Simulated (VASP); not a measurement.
Write the native input for VASP 6.6.1 that does the following.

```yaml
Task: core levels
Functional: PBE
Potentials_or_basis: VASP PAW PBE potentials, release 64 (Ru_pv, Si, O)
Cutoff: 400 eV
k_mesh: 3 × 3 × 1
Occupations: gaussian, width 0.1 eV
Spin: no spin polarisation
Dipole_correction: yes
Further_INCAR_settings: ALGO = Normal; EDIFF = 1e-07
```

The structure of SiRu4O2 (an interface model) lies in POSCAR:

```
SiRu4O2
1.0
    5.4200000000      0.0000000000      0.0000000000
   -2.7100000000      4.6938576900      0.0000000000
    0.0000000000      0.0000000000     27.2140000000
Ru Si O
16 4 8
Direct
    0.0000000000      0.0000000000      0.2667435300
    0.0017295000      0.5008647500      0.2676594000
    0.4991352500      0.9982705000      0.2676594000
    0.4991352500      0.5008647500      0.2676594000
    0.1663226700      0.3326453400      0.1918015700
    0.1663226700      0.8336773300      0.1918015700
    0.6666666700      0.3333333300      0.1919948700
    0.6673546600      0.8336773300      0.1918015700
    0.0000000000      0.0000000000      0.1124854200
    0.9994797100      0.4997398600      0.1127543300
    0.5002601400      0.0005202900      0.1127543300
    0.5002601400      0.4997398600      0.1127543300
    0.1661198700      0.3322397300      0.0371639000
    0.1661198700      0.8338801300      0.0371639000
    0.6666666700      0.3333333300      0.0367457900
    0.6677602700      0.8338801300      0.0371639000
    0.3333333300      0.6666666700      0.5032956800
    0.3333333300      0.6666666700      0.3840944100
    0.6666666700      0.3333333300      0.5033584500
    0.6666666700      0.3333333300      0.3842114600
    0.3333333300      0.6666666700      0.4437009500
    0.6666666700      0.3333333300      0.4437760400
    0.4999778100      0.9999556200      0.5223111000
    0.5000701800      0.0001403500      0.3660073500
    0.0000443800      0.5000221900      0.5223111000
    0.9998596500      0.4999298200      0.3660073500
    0.4999778100      0.5000221900      0.5223111000
    0.5000701800      0.4999298200      0.3660073500
```

The cell was built by a generator and needn't be a form met in nature.

These files were run (other wordings do the same):

INCAR

```
PREC     = Accurate       # precision mode
ENCUT    = 400            # plane-wave cutoff, eV
EDIFF    = 1E-7           # SCF threshold, eV
ISMEAR   = 0              # smearing method
SIGMA    = 0.1            # smearing width, eV
LREAL    = False          # projectors in reciprocal space
LASPH    = True           # aspherical terms in the spheres
NELM     = 80             # most SCF steps
ALGO     = Normal         # electronic algorithm
ISIF     = 2              # what is computed and relaxed
LWAVE    = False          # write WAVECAR
LCHARG   = False          # write CHGCAR
LDIPOL   = True         
IDIPOL   = 3            
DIPOL    = 0.5 0.5 0.277
GGA      = PE             # functional
ICORELEVEL= 1
```

KPOINTS

```
Automatic mesh
0
Gamma
  3 3 1
```

Potentials or basis: VASP PAW PBE potentials, release 64 (Ru_pv, Si, O).

Run with:

```console
$ cat potpaw_PBE.64/Ru_pv/POTCAR potpaw_PBE.64/Si/POTCAR potpaw_PBE.64/O/POTCAR > POTCAR
$ mpirun -np 1 vasp_std > vasp.out
```

It gave:

```json
{
  "Largest force": "0.485 eV/Å",
  "Band gap on the k mesh": "none (metal or under the smearing width)"
}
```

Caveat: the k mesh is coarse (spacing up to 0.45 Å⁻¹), so the values aren't converged.

Run time: 21 min on 1 thread of Intel(R) Xeon(R) Platinum 8488C (Sapphire Rapids) (shared host), peak memory 0.63 GiB.
